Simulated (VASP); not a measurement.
Calculation: PBE GGA, VASP's PBE PAW potentials (set 64) (plane waves; VASP).

VASP input:

**INCAR**
```
! general
SYSTEM  = WS2
PREC    = Accurate
ENCUT   = 400
LREAL   = F
LASPH   = T
ICHARG  = 11

! electronic loop
EDIFF   = 1E-6
NELM    = 100
ALGO    = Normal
LMAXMIX = 6

! smearing
ISMEAR  = 0
SIGMA   = 0.05

! functional
GGA     = PE

! output
LWAVE   = F
LCHARG  = F
```

### POSCAR
```
WS2
1
    3.1853150251     0.0000000000    -0.0000000000
   -1.5926575125     2.7585638813     0.0000000000
    0.0000000000     0.0000000000    19.0753329649
W S
1 2
Direct
  0.6666670000   0.3333330000   0.5000000000
  0.3333330000   0.6666670000   0.4176051805
  0.3333330000   0.6666670000   0.5823948195
```

KPOINTS:
```
k-points along high-symmetry lines
30
Line-mode
Reciprocal
  0.000000   0.000000   0.000000 ! GAMMA
  0.500000   0.000000   0.000000 ! M

  0.500000   0.000000   0.000000 ! M
  0.333333   0.333333   0.000000 ! K

  0.333333   0.333333   0.000000 ! K
  0.000000   0.000000   0.000000 ! GAMMA
```

POTCAR, in this order: W_sv S (PBE.64 set). Program: vasp_std. Read from the step before: CHGCAR.

Output of the run:

File OSZICAR:
```
       N       E                     dE             d eps       ncg     rms          rms(c)
DAV:   1     0.163550338577E+03    0.16355E+03   -0.12685E+04  3780   0.101E+03
DAV:   2    -0.106971571453E+02   -0.17425E+03   -0.17187E+03  4125   0.254E+02
DAV:   3    -0.229960260918E+02   -0.12299E+02   -0.12089E+02  4188   0.685E+01
DAV:   4    -0.232092676626E+02   -0.21324E+00   -0.21260E+00  4287   0.980E+00
DAV:   5    -0.232144619448E+02   -0.51943E-02   -0.51857E-02  4099   0.151E+00
DAV:   6    -0.232146412032E+02   -0.17926E-03   -0.17920E-03  4397   0.287E-01
DAV:   7    -0.232146492344E+02   -0.80312E-05   -0.80303E-05  4233   0.565E-02
DAV:   8    -0.232146497115E+02   -0.47704E-06   -0.47702E-06  3910   0.135E-02
   1 F= -.23214650E+02 E0= -.23214650E+02  d E =-.909111E-13
```

**OUTCAR**
```
 val. band max:       -1.7030001724   @ k =   0.3333   0.3333   0.0000

 cond. band min:       0.1188201634   @ k =   0.3333   0.3333   0.0000



 k-point     1 :       0.0000    0.0000    0.0000
  band No.  band energies     occupation
      1     -75.7440      2.00000
      2     -39.9720      2.00000
      3     -39.8269      2.00000
      4     -39.8269      2.00000
      5     -16.4288      2.00000
      6     -14.8145      2.00000
      7      -8.0448      2.00000
      8      -4.5356      2.00000
      9      -4.5355      2.00000
     10      -3.8202      2.00000
     11      -3.3140      2.00000
     12      -3.3139      2.00000
     13      -1.7568      2.00000
     14       1.1718      0.00000
     15       1.1719      0.00000
     16       1.3185      0.00000
     17       1.3186      0.00000

 k-point     2 :       0.0172    0.0000    0.0000
  band No.  band energies     occupation
      1     -75.7439      2.00000
      2     -39.9719      2.00000
      3     -39.8279      2.00000
      4     -39.8271      2.00000
      5     -16.4239      2.00000
      6     -14.8127      2.00000
      7      -8.0388      2.00000
      8      -4.5492      2.00000
      9      -4.5307      2.00000
     10      -3.8456      2.00000
     11      -3.3222      2.00000
     12      -3.2970      2.00000
     13      -1.7589      2.00000
     14       1.1660      0.00000
     15       1.1816      0.00000
     16       1.3040      0.00000
     17       1.3138      0.00000

 k-point     3 :       0.0345    0.0000    0.0000
  band No.  band energies     occupation
      1     -75.7438      2.00000
      2     -39.9713      2.00000
      3     -39.8308      2.00000
      4     -39.8278      2.00000
      5     -16.4092      2.00000
      6     -14.8072      2.00000
      7      -8.0210      2.00000
      8      -4.5897      2.00000
      9      -4.5163      2.00000
     10      -3.9127      2.00000
     11      -3.3464      2.00000
     12      -3.2551      2.00000
...
```

The density is held fixed in this step, so its total energy and stress have no physical meaning. The cell holds a wide vacuum, so values per volume refer to the whole cell. Unless said otherwise, spin-orbit coupling is left out, though it shifts the bands of the heavy elements here.

The cell is a sheet with vacuum, built from a generated structure.
